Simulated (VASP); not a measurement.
These are optB88-vdW, VASP's PBE PAW potentials (set 64) (plane waves; VASP) values and carry that method's errors.

The input files of a VASP run:

KPOINTS:
```
k-points along high-symmetry lines
10
Line-mode
Reciprocal
  0.000000   0.000000   0.000000 ! GAMMA
  0.000000   0.500000   0.000000 ! X

  0.000000   0.500000   0.000000 ! X
  0.500000   0.500000   0.000000 ! M

  0.500000   0.500000   0.000000 ! M
  0.000000   0.000000   0.000000 ! GAMMA

  0.000000   0.000000   0.000000 ! GAMMA
  0.000000   0.000000   0.500000 ! Z

  0.000000   0.000000   0.500000 ! Z
  0.000000   0.500000   0.500000 ! R

  0.000000   0.500000   0.500000 ! R
  0.500000   0.500000   0.500000 ! A

  0.500000   0.500000   0.500000 ! A
  0.000000   0.000000   0.500000 ! Z

  0.000000   0.500000   0.000000 ! X
  0.000000   0.500000   0.500000 ! R

  0.500000   0.500000   0.000000 ! M
  0.500000   0.500000   0.500000 ! A
```

### INCAR
```
AGGAC  =  0.0
ALGO  =  Normal
EDIFF  =  1E-7
ENCUT  =  520
GGA  =  BO
ICHARG  =  11
ISMEAR  =  0
LASPH  =  .TRUE.
LCHARG  =  .FALSE.
LMAXMIX  =  4
LORBIT  =  11
LREAL  =  .FALSE.
LUSE_VDW  =  .TRUE.
LWAVE  =  .FALSE.
NELM  =  100
PARAM1  =  0.1833333333
PARAM2  =  0.22
PREC  =  Accurate
SIGMA  =  0.05
SYSTEM  =  ZnF2
```

File POSCAR:
```
ZnF2
1
    4.7467002691     0.0000000000     0.0000000000
    0.0000000000     4.7467002691     0.0000000000
    0.0000000000     0.0000000000     3.1703470349
Zn F
2 4
Direct
  0.0000000000   0.0000000000   0.0000000000
  0.5000000000   0.5000000000   0.5000000000
  0.3029361458   0.3029361458   0.0000000000
  0.8029361458   0.1970638542   0.5000000000
  0.1970638542   0.8029361458   0.5000000000
  0.6970638542   0.6970638542   0.0000000000
```

POTCAR, in this order: Zn F (PBE.64 set). Program: vasp_std. Read from the step before: CHGCAR.

Output

### OUTCAR
```
 ion  position               nearest neighbor table
   1  0.000  0.000  0.000-   3 2.03   6 2.03   5 2.06   4 2.06   4 2.06   5 2.06
   2  0.500  0.500  0.500-   4 2.03   5 2.03   3 2.06   6 2.06   3 2.06   6 2.06
   3  0.303  0.303  0.000-   1 2.03   2 2.06   2 2.06
   4  0.803  0.197  0.500-   2 2.03   1 2.06   1 2.06
   5  0.197  0.803  0.500-   2 2.03   1 2.06   1 2.06
   6  0.697  0.697  0.000-   1 2.03   2 2.06   2 2.06
  LATTYP: Found a simple tetragonal cell.
 ALAT       =     4.7467002691
 C/A-ratio  =     0.6679054617
 Subroutine PRICEL returns:
 Original cell was already a primitive cell.
 Subroutine GETGRP returns: Found 16 space group operations
The static configuration has the point symmetry D_2h.
 The point group associated with its full space group is D_4h.
The dynamic configuration has the point symmetry D_2h.
 Subroutine INISYM returns: Found 16 space group operations
   k-points           NKPTS =     90   k-points in BZ     NKDIM =     90   number of bands    NBANDS=     31
   number of dos      NEDOS =    301   number of ions     NIONS =      6
   total plane-waves  NPLWV =  31104
   dimension x,y,z NGX =    36 NGY =   36 NGZ =   24
   dimension x,y,z NGXF=    72 NGYF=   72 NGZF=   48
   ions per type =               2   4
   PREC   = accura    normal or accurate (medium, high low for compatibility)
   ISTART =      0    job   : 0-new  1-cont  2-samecut
...
```

### OSZICAR
```
       N       E                     dE             d eps       ncg     rms          rms(c)
DAV:   1     0.601779649770E+03    0.60178E+03   -0.27620E+04  5619   0.230E+03
DAV:   2     0.547361532497E+02   -0.54704E+03   -0.52555E+03  6254   0.542E+02
DAV:   3    -0.823036297079E+01   -0.62967E+02   -0.62477E+02  6532   0.188E+02
DAV:   4    -0.958459643328E+01   -0.13542E+01   -0.13530E+01  6189   0.306E+01
DAV:   5    -0.959725994788E+01   -0.12664E-01   -0.12662E-01  6511   0.271E+00
DAV:   6    -0.959746039353E+01   -0.20045E-03   -0.20044E-03  6322   0.302E-01
DAV:   7    -0.959746486718E+01   -0.44737E-05   -0.44736E-05  6533   0.392E-02
DAV:   8    -0.959746499095E+01   -0.12376E-06   -0.12379E-06  5857   0.578E-03
DAV:   9    -0.959746499476E+01   -0.38153E-08   -0.38080E-08  4596   0.931E-04
   1 F= -.95974650E+01 E0= -.95974650E+01  d E =-.869753E-21
```

OUTCAR:
```
 val. band max:       -1.7749184721   @ k =   0.0000   0.0000   0.0000

 cond. band min:       1.7224614497   @ k =   0.0000   0.0000   0.0000



 k-point     1 :       0.0000    0.0000    0.0000
  band No.  band energies     occupation
      1     -23.2343      2.00000
      2     -22.5076      2.00000
      3     -22.5076      2.00000
      4     -22.4684      2.00000
      5      -7.6768      2.00000
      6      -6.8961      2.00000
      7      -6.1676      2.00000
      8      -6.1676      2.00000
      9      -6.0879      2.00000
     10      -4.8992      2.00000
     11      -4.8992      2.00000
     12      -4.8302      2.00000
     13      -4.7755      2.00000
     14      -4.7591      2.00000
     15      -4.7203      2.00000
     16      -4.7203      2.00000
     17      -4.6680      2.00000
     18      -4.2733      2.00000
     19      -3.6212      2.00000
     20      -3.3459      2.00000
     21      -3.1256      2.00000
     22      -3.1256      2.00000
     23      -2.7877      2.00000
     24      -2.1051      2.00000
     25      -2.1051      2.00000
     26      -1.7749      2.00000
     27       1.7225      0.00000
     28       7.3602      0.00000
     29       7.9169      0.00000
     30       7.9169      0.00000
     31      11.6860      0.00000

 k-point     2 :       0.0000    0.0556    0.0000
  band No.  band energies     occupation
      1     -23.2298      2.00000
      2     -22.5232      2.00000
      3     -22.5067      2.00000
      4     -22.4592      2.00000
      5      -7.6620      2.00000
      6      -6.8907      2.00000
      7      -6.1668      2.00000
      8      -6.1662      2.00000
      9      -6.0795      2.00000
     10      -4.9814      2.00000
     11      -4.9741      2.00000
     12      -4.8342      2.00000
     13      -4.7961      2.00000
     14      -4.7322      2.00000
     15      -4.7276      2.00000
     16      -4.6531      2.00000
     17      -4.6138      2.00000
     18      -4.2550      2.00000
...
```

The density is held fixed in this step, so its total energy and stress have no physical meaning.

The compound is ZnF2 in the rutile structure. It was relaxed first.
